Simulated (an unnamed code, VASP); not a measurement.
# BPO4 (borophosphate glass) in two plane-wave programs, part 2 of 2

One calculation is typed for both programs; each brings its own data sets. How far apart do they land? Of the first pair: The structure shown is the start of the unnamed-code relaxation below; VASP solves that cell, so the two are compared at the walk's first step.

VASP 6.6.1 and the unnamed code.

So far. Step 3 (VASP: single point, PBE, start cell, pair 1): The run ends at a pressure of -9.39 GPa, with forces up to 6.7 eV/Å.

## Step 6: VASP: single point, PBE, relaxed cell, pair 2

Level of this step: PBE; plane waves and PAW (P, B, O) (VASP).

The same cell, functional, mesh and smearing now go to VASP, with its own data sets.

File INCAR:

```
SYSTEM = BPO4
PREC = Accurate
ENCUT = 600
EDIFF = 1E-06
NELM = 120
ISMEAR = -1
SIGMA = 0.05
LREAL = Auto
ALGO = Normal
GGA = PE
NBANDS = 124
LORBIT = 11
LWAVE = .FALSE.
LCHARG = .FALSE.
ISIF = 2
LASPH = .TRUE.
GGA_COMPAT = .FALSE.
EFERMI = MIDGAP
KPAR = 4
```

File POSCAR:

```
BPO4
1.0
    8.0597927517     -0.1611902046      0.2649120934
   -0.1611902046      7.6466244888     -0.1735224365
    0.2649120934     -0.1735224365      6.9258353138
P B O
6 6 24
Direct
    0.6423126490      0.7585029064      0.8928999933
    0.1011018258      0.9065522746      0.1878540080
    0.9134308108      0.2303267631      0.1065537858
    0.1140243637      0.5898779576      0.6575604903
    0.3231343479      0.4443305384      0.3071178963
    0.4026736970      0.9559651876      0.3811267274
    0.8325586873      0.0645272191      0.7579111466
    0.1106276379      0.5540428095      0.0516619200
    0.6954990077      0.1296864600      0.4329702982
    0.7928251973      0.5874124186      0.5810123843
    0.6049950680      0.6538573143      0.2968759356
    0.0995588007      0.9525234596      0.5901373885
    0.6684866609      0.7096451404      0.1066898924
    0.2977421045      0.9329023536      0.1888288866
    0.4722905312      0.7977245874      0.8492631310
    0.2586401874      0.5629032292      0.1540850186
    0.2660015120      0.5389488149      0.5183885670
    0.1042448238      0.7867283039      0.6931053666
    0.2815127060      0.0069973434      0.5516105700
    0.7166835857      0.5914006658      0.7655762219
    0.7854951609      0.8994611679      0.8493820535
    0.0439099654      0.0716590805      0.0838961749
    0.5135389599      0.4805210167      0.2928159156
    0.0031604441      0.0768652024      0.6882867560
    0.9553319833      0.5137251816      0.5647927843
    0.8216810392      0.2017063892      0.3073686813
    0.9898888600      0.4160293470      0.1316070415
    0.7109557752      0.1039147519      0.6175285080
    0.0272764673      0.9011587527      0.3951364218
    0.0467991421      0.7403033575      0.0735788115
    0.2608022967      0.2619552380      0.3002567136
    0.4848346822      0.7835524770      0.3980234131
    0.7421429976      0.6380213868      0.4152174156
    0.8120180624      0.2088456643      0.9301091555
    0.1431449410      0.5055819284      0.8474994044
    0.5442940183      0.0971833109      0.3420251209
```

File KPOINTS:

```
Automatic mesh
0
Gamma
2 2 2
0 0 0
```

PAW data sets: P, B and O (PBE family, release 64).

Command:

```
mpirun -np 4 vasp_std
```

The log of the run:

```text
[... set-up lines as in an earlier step ...]
 entering main loop
       N       E                     dE             d eps       ncg     rms          rms(c)
DAV:   1     0.140923192036E+04    0.14092E+04   -0.11181E+05  1984   0.163E+03
DAV:   2    -0.189958300545E+03   -0.15992E+04   -0.15511E+04  2436   0.366E+02
DAV:   3    -0.297915516992E+03   -0.10796E+03   -0.10719E+03  2408   0.988E+01
DAV:   4    -0.299788260064E+03   -0.18727E+01   -0.18643E+01  2456   0.136E+01
[...]
DAV:  15    -0.268795994794E+03    0.45446E-05   -0.17598E-05  2272   0.153E-02    0.164E-02
DAV:  16    -0.268795991165E+03    0.36288E-05   -0.65411E-06  2240   0.121E-02    0.488E-03
DAV:  17    -0.268795990431E+03    0.73397E-06   -0.21361E-06  1744   0.718E-03
   1 F= -.26879599E+03 E0= -.26879599E+03  d E =-.713488E-19
```

From OUTCAR (step 6):

```text
  Total       -1.1468798     -2.6780400     -2.6505158     -0.4482621     -0.1566649      0.4067102
  in kB       -4.3144427    -10.0745078     -9.9709647     -1.6863155     -0.5893570      1.5300015
  external PRESSURE =      -8.1199717 kB  Pullay stress =       0.0000000 kB

 POSITION                                       TOTAL-FORCE (eV/Angst)
 -----------------------------------------------------------------------------------
      5.29118      5.54151      6.22262         0.084938     -0.029411      0.073016
      0.71850      6.88317      1.17052        -0.061942     -0.000290     -0.080607
      7.35316      1.59550      0.93999        -0.023094      0.047127      0.071632
      0.99813      4.37809      4.48201         0.072191     -0.007286      0.037068
      2.61413      3.29225      2.13555         0.027631      0.022667      0.008202
      3.19234      7.17887      2.58041         0.030724      0.036096     -0.017872
      6.90063      0.22770      5.45853        -0.063510      0.050007      0.031805
      0.81602      4.20976      0.29097        -0.046903     -0.004518     -0.005943
      5.69937      0.80443      3.16042         0.010431      0.057271     -0.022583
      6.44924      4.26311      4.13210        -0.004934     -0.045450     -0.047594
      4.84939      4.85077      2.10293         0.049203      0.009682      0.007848
      0.80522      7.16514      3.94828         0.053299     -0.001190      0.028042
      5.30174      5.30012      0.79287        -0.040583      0.043268     -0.146667
      2.29939      7.05279      1.22479        -0.024578      0.003864      0.087120
[...]
-----------------------------------------------------------------------------------
    total drift:                                0.000187      0.002704      0.022297

  FREE ENERGIE OF THE ION-ELECTRON SYSTEM (eV)
  ---------------------------------------------------
  free  energy   TOTEN  =      -268.7959904312 eV

  energy  without entropy=     -268.7959904312  energy(sigma->0) =     -268.79599043

[... 1 part as in an earlier step ...]

[... 2 further parts left out ...]
[key lines of the parts left out:]
E-fermi :   3.3742
```

The run ends at a pressure of -0.81 GPa, with forces up to 0.18 eV/Å.

## Step 7: Side by side

What differs besides the data sets and the points named for the pairs above, as far as they apply: the cutoff is 420 eV in the unnamed code and 600 eV in VASP (PREC = Accurate, projectors in real space); the unnamed code's pressure holds a Pulay correction, VASP's none. Total energies have different zeros and are not compared.

Compared:

```
              quantity  unnamed  VASP  difference
        pressure (GPa)   -0.09  -0.81       +0.73
gap on the k mesh (eV)   4.416  4.362      +0.054
```

Forces on 7 of the 36 atoms, those with the largest forces and the largest differences (eV/Å; atoms numbered as in POSCAR):

| atom | unnamed code x, y, z | VASP x, y, z |
| --- | --- | --- |
| O13 | 0.000, 0.003, -0.004 | -0.041, 0.043, -0.147 |
| O16 | -0.002, -0.015, 0.015 | 0.061, -0.095, 0.136 |
| O18 | -0.007, -0.019, -0.018 | 0.001, -0.160, -0.068 |
| O20 | -0.006, 0.007, -0.007 | -0.060, 0.110, 0.087 |
| O26 | 0.010, -0.010, 0.007 | 0.062, -0.009, -0.146 |
| O35 | 0.005, 0.010, 0.008 | -0.030, 0.082, -0.125 |
| O36 | -0.004, -0.011, 0.003 | -0.115, -0.116, 0.023 |

The forces differ by 61 meV/Å r.m.s., where the r.m.s. force is 0.009 eV/Å in the unnamed code and 0.063 eV/Å in VASP: the atoms lie near their places of rest in the unnamed code, so a percentage would say little (all taken over all components). A gap on the mesh is an upper bound, since the band edges may lie between its points.

## Step 8: Outcome

* r.m.s. force difference (single point, PBE, start cell, pair 1): 3.8 % of the r.m.s. force
* r.m.s. force difference (single point, PBE, relaxed cell, pair 2): 61 meV/Å
* difference in pressure (single point, PBE, relaxed cell, pair 2): 0.73 GPa
* difference in gap on the k mesh (single point, PBE, relaxed cell, pair 2): 0.054 eV

What this shows: The r.m.s. force difference is 61 meV/Å (single point, PBE, relaxed cell, pair 2), beyond the 12 meV/Å picked in this series as the mark of a large difference. What causes the difference of the single point, PBE, start cell, pair 1 pair stays open here. What causes the difference of the single point, PBE, relaxed cell, pair 2 pair stays open here. How closely two codes agree says nothing of how well the functional describes the real material.

[Lines on the potential files, build, host, timing and source positions are cut from VASP's logs without a mark.]

[Logs are printed without paths, hosts, clocks, repeated set-up lines and the standing remarks that a program may print on its own settings, such as how far it seeks lower states.]

[Hosts, paths, dates, database ids (printed as entryN), source tags and the programs' standing remarks are cut or masked in the printed files.]

[VASP runs that did not converge can be left out without a line of their own.]
